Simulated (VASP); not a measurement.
Calculation: PBE GGA, VASP's PBE PAW potentials (set 64) (plane waves; VASP).

VASP ran on this input.

### INCAR
```
! general
SYSTEM  = Cd32OTe31
PREC    = Normal
ENCUT   = 400
LREAL   = Auto
LASPH   = .TRUE.
ISYM    = 0
NELECT  = 578.0

! electronic loop
EDIFF   = 1E-5
NELM    = 100
NELMIN  = 4
ALGO    = Fast
LMAXMIX = 4

! smearing
ISMEAR  = 0
SIGMA   = 0.05

! functional
GGA     = PE

! ions
IBRION  = 2
NSW     = 60
ISIF    = 2
EDIFFG  = -0.03

! output
LWAVE   = .FALSE.
LCHARG  = .FALSE.
```

POSCAR:
```
Cd32OTe31
1.0
 13.2498873621   0.0000000000   0.0000000000
  0.0000000000  13.2498873621   0.0000000000
  0.0000000000   0.0000000000  13.2498873621
Cd Te O
32 31 1
Cart
  6.6249436811   0.0000000000   0.0000000000
  9.9374155216   3.3124718405   0.0000000000
  9.9374155216   0.0000000000   3.3124718405
  0.0000000000   0.0000000000   0.0000000000
  3.3124718405   3.3124718405   0.0000000000
  6.6249436811   6.6249436811   0.0000000000
  9.9374155216   9.9374155216   0.0000000000
  3.3124718405   0.0000000000   3.3124718405
  6.6456400051   3.3627419132   3.3264504717
  9.8867744521   6.5812190528   3.3194545312
  6.6249436811   0.0000000000   6.6249436811
  9.8939426411   3.2901987799   6.5825837912
  9.9374155216   0.0000000000   9.9374155216
  0.0000000000   6.6249436811   0.0000000000
  3.3124718405   9.9374155216   0.0000000000
  0.0000000000   3.3124718405   3.3124718405
  3.3124718405   6.6249436811   3.3124718405
  6.6249436811   9.9374155216   3.3124718405
  0.0000000000   0.0000000000   6.6249436811
  3.3124718405   3.3124718405   6.6249436811
  6.6035583628   6.6290113965   6.5854987664
  9.9374155216   9.9374155216   6.6249436811
  3.3124718405   0.0000000000   9.9374155216
  6.6249436811   3.3124718405   9.9374155216
  9.9374155216   6.6249436811   9.9374155216
  0.0000000000   9.9374155216   3.3124718405
  0.0000000000   6.6249436811   6.6249436811
  3.3124718405   9.9374155216   6.6249436811
  0.0000000000   3.3124718405   9.9374155216
  3.3124718405   6.6249436811   9.9374155216
  6.6249436811   9.9374155216   9.9374155216
  0.0000000000   9.9374155216   9.9374155216
  8.2811796013   1.6562359203   1.6562359203
 11.5936514418   4.9687077608   1.6562359203
 11.5936514418   1.6562359203   4.9687077608
  1.6562359203   1.6562359203   1.6562359203
  4.9687077608   4.9687077608   1.6562359203
  8.2811796013   8.2811796013   1.6562359203
 11.5936514418  11.5936514418   1.6562359203
  4.9687077608   1.6562359203   4.9687077608
 11.5936514418   8.2811796013   4.9687077608
  8.2811796013   1.6562359203   8.2811796013
 11.5936514418   4.9687077608   8.2811796013
 11.5936514418   1.6562359203  11.5936514418
  1.6562359203   8.2811796013   1.6562359203
  4.9687077608  11.5936514418   1.6562359203
  1.6562359203   4.9687077608   4.9687077608
  4.9687077608   8.2811796013   4.9687077608
  8.2811796013  11.5936514418   4.9687077608
  1.6562359203   1.6562359203   8.2811796013
  4.9687077608   4.9687077608   8.2811796013
  8.2811796013   8.2811796013   8.2811796013
 11.5936514418  11.5936514418   8.2811796013
  4.9687077608   1.6562359203  11.5936514418
  8.2811796013   4.9687077608  11.5936514418
 11.5936514418   8.2811796013  11.5936514418
  1.6562359203  11.5936514418   4.9687077608
  1.6562359203   8.2811796013   8.2811796013
  4.9687077608  11.5936514418   8.2811796013
  1.6562359203   4.9687077608  11.5936514418
  4.9687077608   8.2811796013  11.5936514418
  8.2811796013  11.5936514418  11.5936514418
  1.6562359203  11.5936514418  11.5936514418
  8.2319297700   4.9318598240   4.9835608845
```

KPOINTS:
```
Automatic mesh
0
Gamma
1 1 1
0 0 0
```

POTCAR, in this order: Cd Te O (PBE.64 set). Program: vasp_gam.

The cell is charged, with a uniform compensating background. The supercell is sampled at Γ alone, which is coarse: total energies, pressure and levels can be off, energies of defects by several tenths of an eV.

Task: What does the run give for the energy per atom (σ→0)?

Result: 
| Item | Value |
|---|---|
| energy per atom (σ→0) | -2.342 eV/atom |

OSZICAR:
```
...
  18 F= -.14987294E+03 E0= -.14987294E+03  d E =-.379626E-02
       N       E                     dE             d eps       ncg     rms          rms(c)
DAV:   1    -0.149872677364E+03    0.25929E-03   -0.11576E+00   696   0.174E+00    0.214E-01
RMM:   2    -0.149873492440E+03   -0.81508E-03   -0.94652E-03   695   0.169E-01    0.496E-02
RMM:   3    -0.149873593165E+03   -0.10072E-03   -0.12306E-03   692   0.635E-02    0.430E-02
RMM:   4    -0.149873598505E+03   -0.53404E-05   -0.18006E-04   694   0.240E-02    0.343E-02
RMM:   5    -0.149873597441E+03    0.10639E-05   -0.53258E-05   533   0.122E-02
  19 F= -.14987360E+03 E0= -.14987360E+03  d E =-.660772E-03
```

The cell is a supercell with a defect, built from CdTe (zinc blende): O_Te, charge -2. The run is not spin-polarised, so no state with unpaired spins was tried.
